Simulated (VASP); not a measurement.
Method: optB88-vdW, VASP's PBE PAW potentials (set 64) (plane waves; VASP).

A VASP calculation is set up with these files.

File POSCAR:
```
ZrSe2
1
    3.8005451472    -0.0000000000    -0.0000000000
   -1.9002725736     3.2913688789    -0.0000000000
    0.0000000000    -0.0000000000     6.1855766358
Zr Se
1 2
Direct
  0.0000000000   0.0000000000   1.0000000000
  0.3333330000   0.6666670000   0.2564772665
  0.6666670000   0.3333330000   0.7435227335
```

INCAR:
```
ENCUT=480
GGA=BO
LWAVE=.FALSE.
IBRION=2
PARAM2=0.22
LCHARG=.FALSE.
LUSE_VDW=.TRUE.
ALGO=Normal   ! blocked Davidson
EDIFF=1E-6   ! SCF stop (eV)
SIGMA=0.05   ! width (eV)
NSW=60
AGGAC=0.0
NELM=100   ! most electronic steps
ISIF=3   ! ions, shape and volume
PREC=Accurate
LMAXMIX=4
EDIFFG=-0.02   ! ionic stop
LREAL=.FALSE.   ! projection in real space or not
ISMEAR=0   ! Gaussian
PARAM1=0.1833333333
LASPH=.TRUE.
SYSTEM=ZrSe2
```

File KPOINTS:
```
Automatic mesh
0
Gamma
6 6 4
0 0 0
```

POTCAR, in this order: Zr_sv Se (PBE.64 set). Program: vasp_std.

Output of the run:

OSZICAR:
```
       N       E                     dE             d eps       ncg     rms          rms(c)
DAV:   1     0.172635506285E+03    0.17264E+03   -0.11368E+04   768   0.128E+03
DAV:   2    -0.613898524938E+01   -0.17877E+03   -0.17600E+03  1048   0.297E+02
DAV:   3    -0.153024688928E+02   -0.91635E+01   -0.91514E+01  1336   0.632E+01
DAV:   4    -0.154722372999E+02   -0.16977E+00   -0.16974E+00  1064   0.768E+00
DAV:   5    -0.154753146777E+02   -0.30774E-02   -0.30773E-02  1160   0.819E-01    0.129E+01
DAV:   6    -0.137229522531E+02    0.17524E+01   -0.91088E+00   976   0.150E+01    0.516E+00
DAV:   7    -0.136764513623E+02    0.46501E-01   -0.51521E-01   928   0.431E+00    0.258E+00
DAV:   8    -0.136773240263E+02   -0.87266E-03   -0.10345E-01  1064   0.201E+00    0.519E-01
DAV:   9    -0.136791323126E+02   -0.18083E-02   -0.97901E-03  1008   0.780E-01    0.211E-01
DAV:  10    -0.136794398311E+02   -0.30752E-03   -0.93822E-04  1136   0.265E-01    0.756E-02
DAV:  11    -0.136794234259E+02    0.16405E-04   -0.34585E-05   936   0.443E-02    0.231E-02
DAV:  12    -0.136794303401E+02   -0.69142E-05   -0.17780E-05  1008   0.334E-02    0.713E-03
DAV:  13    -0.136794305259E+02   -0.18585E-06   -0.54568E-07   736   0.613E-03
   1 F= -.13679431E+02 E0= -.13679430E+02  d E =-.136794E+02
```

**OUTCAR**
```
------------------------ aborting loop because EDIFF is reached ----------------------------------------
  FORCE on cell =-STRESS in cart. coord.  units (eV):
  Direction    XX          YY          ZZ          XY          YZ          ZX
  --------------------------------------------------------------------------------------
  Total        0.0223978      0.0223978      0.0193665     -0.0000000      0.0000000      0.0000000
  in kB        0.4637814      0.4637815      0.4010130     -0.0000000      0.0000000      0.0000000
  external PRESSURE =       0.4428586 kB  Pullay stress =       0.0000000 kB
  volume of cell :       77.38
      direct lattice vectors                 reciprocal lattice vectors
     3.800545147  0.000000000  0.000000000     0.263120148  0.151912477  0.000000000
    -1.900272574  3.291368879  0.000000000     0.000000000  0.303824955  0.000000000
     0.000000000  0.000000000  6.185576636     0.000000000  0.000000000  0.161666415
  FREE ENERGIE OF THE ION-ELECTRON SYSTEM (eV)
  ---------------------------------------------------
  free  energy   TOTEN  =       -13.6794305259 eV

  energy  without entropy=      -13.6794301096  energy(sigma->0) =      -13.67943032

 reached required accuracy - stopping structural energy minimisation
```
(Selected blocks of OUTCAR.)

**OUTCAR**
```
 val. band max:        4.1801420761   @ k =   0.0000   0.0000   0.0000

 cond. band min:       4.4519499861   @ k =   0.5000   0.0000   0.5000


 Fermi energy:         4.3112847046

 k-point     1 :       0.0000    0.0000    0.0000
  band No.  band energies     occupation
      1     -45.4891      2.00000
      2     -23.5101      2.00000
      3     -23.4130      2.00000
      4     -23.4129      2.00000
      5      -9.0344      2.00000
      6      -7.8278      2.00000
      7      -0.5045      2.00000
      8       1.5549      2.00000
      9       1.5549      2.00000
     10       4.1176      2.00000
     11       4.1176      2.00000
     12       4.1801      1.99979
     13       5.1806      0.00000
     14       5.1806      0.00000
     15       5.5898      0.00000
     16       8.2401      0.00000

 k-point     2 :       0.1667   -0.0000    0.0000
  band No.  band energies     occupation
      1     -45.4863      2.00000
      2     -23.5002      2.00000
      3     -23.4563      2.00000
      4     -23.4224      2.00000
      5      -8.8038      2.00000
      6      -7.8458      2.00000
      7      -0.1367      2.00000
      8       1.2511      2.00000
      9       1.6747      2.00000
     10       2.4729      2.00000
     11       3.4236      2.00000
     12       3.9495      2.00000
     13       5.1443      0.00000
     14       5.8679      0.00000
     15       5.9979      0.00000
     16       7.9629      0.00000

 k-point     3 :       0.3333    0.0000    0.0000
  band No.  band energies     occupation
      1     -45.4806      2.00000
      2     -23.5423      2.00000
      3     -23.4793      2.00000
      4     -23.4411      2.00000
      5      -8.2976      2.00000
      6      -7.8734      2.00000
      7       0.3630      2.00000
      8       0.8204      2.00000
      9       1.2030      2.00000
     10       1.7836      2.00000
     11       2.8185      2.00000
     12       2.8847      2.00000
     13       4.7974      0.00000
...
```

The compound is ZrSe2 in the 1T layered structure. It was relaxed first. The start is the result of an earlier pass.
